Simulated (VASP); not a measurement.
Method: r2SCAN meta-GGA, VASP's PBE PAW potentials (set 64) (plane waves; VASP).

VASP ran on this input.

**INCAR**
```
ALGO = Normal
DIPOL = 0.5 0.5 0.5
EDIFF = 1E-6
ENCUT = 400
IDIPOL = 3
ISMEAR = 0
LASPH = T
LCHARG = F
LDIPOL = T
LMAXMIX = 4
LMIXTAU = T
LORBIT = 11
LREAL = F
LVHAR = T
LWAVE = F
METAGGA = R2SCAN
NELM = 100
NELMIN = 4
PREC = Normal
SIGMA = 0.05
SYSTEM = MgSe(100) slab
```

File KPOINTS:
```
Automatic
0
gamma
  5 5 1
0 0 0
```

### POSCAR
```
MgSe(100) slab
1
    3.8634361042     0.0000000000     0.0000000000
    0.0000000000     3.8634361042     0.0000000000
    0.0000000000     0.0000000000    25.9376776856
Mg Se
4 4
Direct
  0.0000000000   0.5000000000   0.3482838451
  0.5000000000   0.0000000000   0.4429311885
  0.0000000000   0.5000000000   0.5570688115
  0.5000000000   0.0000000000   0.6517161549
  0.0000000000   0.5000000000   0.4491005896
  0.5000000000   0.0000000000   0.3377210660
  0.0000000000   0.5000000000   0.6622789340
  0.5000000000   0.0000000000   0.5508994104
```

POTCAR, in this order: Mg Se (PBE.64 set). Program: vasp_std. Read from the step before: WAVECAR.

Output of the run:

**OUTCAR**
```
 ion  position               nearest neighbor table
   1  0.000  0.500  0.348-   5 2.61   6 2.75   6 2.75   6 2.75   6 2.75
   2  0.500  0.000  0.443-   6 2.73   5 2.74   5 2.74   5 2.74   5 2.74   8 2.80
   3  0.000  0.500  0.557-   7 2.73   8 2.74   8 2.74   8 2.74   8 2.74   5 2.80
   4  0.500  0.000  0.652-   8 2.61   7 2.75   7 2.75   7 2.75   7 2.75
   5  0.000  0.500  0.449-   1 2.61   2 2.74   2 2.74   2 2.74   2 2.74   3 2.80
   6  0.500  0.000  0.338-   2 2.73   1 2.75   1 2.75   1 2.75   1 2.75
   7  0.000  0.500  0.662-   3 2.73   4 2.75   4 2.75   4 2.75   4 2.75
   8  0.500  0.000  0.551-   4 2.61   3 2.74   3 2.74   3 2.74   3 2.74   2 2.80
  LATTYP: Found a simple tetragonal cell.
 ALAT       =     3.8634361042
 C/A-ratio  =     6.7136292632
 Subroutine PRICEL returns:
 Original cell was already a primitive cell.
 Subroutine GETGRP returns: Found 16 space group operations
The static configuration has the point symmetry D_2d.
 The point group associated with its full space group is D_4h.
The dynamic configuration has the point symmetry D_2d.
 Subroutine INISYM returns: Found 16 space group operations
 Subroutine IBZKPT returns following result:
 Found      6 irreducible k-points:

 Following reciprocal coordinates:
            Coordinates               Weight
  0.000000  0.000000  0.000000      1.000000
  0.200000  0.000000  0.000000      4.000000
  0.400000  0.000000  0.000000      4.000000
  0.200000  0.200000  0.000000      4.000000
  0.400000  0.200000  0.000000      8.000000
  0.400000  0.400000  0.000000      4.000000
   k-points           NKPTS =      6   k-points in BZ     NKDIM =      6   number of bands    NBANDS=     21
   number of dos      NEDOS =    301   number of ions     NIONS =      8
   total plane-waves  NPLWV =  51200
   dimension x,y,z NGX =    20 NGY =   20 NGZ =  128
   dimension x,y,z NGXF=    40 NGYF=   40 NGZF=  256
   ions per type =               4   4
   PREC   = normal    normal or accurate (medium, high low for compatibility)
   ISTART =      1    job   : 0-new  1-cont  2-samecut
   ICHARG =      0    charge: 1-file 2-atom 10-const
   ISPIN  =      1    spin polarized calculation?
...
```

**OSZICAR**
```
       N       E                     dE             d eps       ncg     rms          rms(c)
DAV:   1    -0.847659644579E+02   -0.84766E+02   -0.23406E-05   252   0.401E-02    0.267E-03
DAV:   2    -0.847659658865E+02   -0.14285E-05   -0.14025E-06   202   0.103E-02    0.941E-04
DAV:   3    -0.847659652967E+02    0.58974E-06   -0.50420E-07   156   0.605E-03    0.852E-04
DAV:   4    -0.847659655574E+02   -0.26072E-06   -0.37958E-07   156   0.541E-03
   1 F= -.84765966E+02 E0= -.84765966E+02  d E =-.367461E-16
```

OUTCAR:
```
------------------------ aborting loop because EDIFF is reached ----------------------------------------
  FORCE on cell =-STRESS in cart. coord.  units (eV):
  Direction    XX          YY          ZZ          XY          YZ          ZX
  --------------------------------------------------------------------------------------
  Total       -2.7700468     -2.7700468     -0.2190251      0.0000000      0.0000000      0.0000000
  in kB      -11.4635502    -11.4635502     -0.9064126      0.0000000      0.0000000      0.0000000
  external PRESSURE =      -7.9445043 kB  Pullay stress =       0.0000000 kB
  volume of cell :      387.15
      direct lattice vectors                 reciprocal lattice vectors
     3.863436104  0.000000000  0.000000000     0.258836945  0.000000000  0.000000000
     0.000000000  3.863436104  0.000000000     0.000000000  0.258836945  0.000000000
     0.000000000  0.000000000 25.937677686     0.000000000  0.000000000  0.038553953
 POSITION                                       TOTAL-FORCE (eV/Angst)
 -----------------------------------------------------------------------------------
      0.00000      1.93172      9.03367        -0.000000      0.000000     -0.001818
      1.93172      0.00000     11.48861         0.000000     -0.000000      0.009597
      0.00000      1.93172     14.44907        -0.000000     -0.000000     -0.009597
      1.93172      0.00000     16.90400        -0.000000     -0.000000      0.001818
      0.00000      1.93172     11.64863        -0.000000     -0.000000      0.004357
      1.93172      0.00000      8.75970        -0.000000     -0.000000      0.026876
      0.00000      1.93172     17.17798        -0.000000      0.000000     -0.026876
      1.93172      0.00000     14.28905         0.000000     -0.000000     -0.004357
 -----------------------------------------------------------------------------------
    total drift:                               -0.000000     -0.000000      0.000000
  FREE ENERGIE OF THE ION-ELECTRON SYSTEM (eV)
  ---------------------------------------------------
  free  energy   TOTEN  =       -84.7659655574 eV

  energy  without entropy=      -84.7659655574  energy(sigma->0) =      -84.76596556

 total charge

# of ion       s       p       d       tot
------------------------------------------
    1        0.129   0.109   0.028   0.266
    2        0.128   0.115   0.030   0.273
    3        0.128   0.115   0.030   0.273
    4        0.129   0.109   0.028   0.266
    5        1.427   2.573   0.012   4.012
    6        1.429   2.520   0.009   3.957
    7        1.429   2.520   0.009   3.957
    8        1.427   2.573   0.012   4.012
--------------------------------------------------
tot          6.225  10.632   0.157  17.015
```
(Selected blocks of OUTCAR.)

The cell is a thin slab with vacuum, built from MgSe (rock salt): (100) face.
